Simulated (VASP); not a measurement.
Input:

```yaml
crystal:
  lattice:
    - [1.59804, -2.76789, 0.00000]
    - [1.59804, 2.76789, 0.00000]
    - [0.00000, 0.00000, 5.16549]
  atoms:
    - { symbol: Zn, position: [0.66667, 0.33333, 0.50180] }
    - { symbol: Zn, position: [0.33333, 0.66667, 0.00180] }
    - { symbol: O, position: [0.66667, 0.33333, 0.88020] }
    - { symbol: O, position: [0.33333, 0.66667, 0.38020] }
```

Computed with LDA (Ceperley-Alder, Perdew-Zunger), VASP's LDA PAW potentials (set 64) (plane waves; VASP). Run with 520 eV cut-off, 9×9×5 Γ-centred mesh, tetrahedra with Blöchl corrections, potentials Zn O.

The cores are frozen, which limits the accuracy of field gradients.

**Question.** Give the principal components of the electric field gradient (V/Å²) and the asymmetry η at each nucleus.

**Answer.** 
```json
[
 {"atom": "Zn1", "Vxx": "-1.9", "Vyy": "-1.9", "Vzz": "3.8", "η": "0.00"},
 {"atom": "Zn2", "Vxx": "-1.9", "Vyy": "-1.9", "Vzz": "3.8", "η": "0.00"},
 {"atom": "O3", "Vxx": "0.3", "Vyy": "0.3", "Vzz": "-0.7", "η": "0.01"},
 {"atom": "O4", "Vxx": "0.3", "Vyy": "0.3", "Vzz": "-0.7", "η": "0.01"}
]
```

The compound is ZnO in the wurtzite structure. It was relaxed first. Each atom lies on a threefold axis, so η is zero by symmetry; the 0.01 at oxygen is numerical noise.
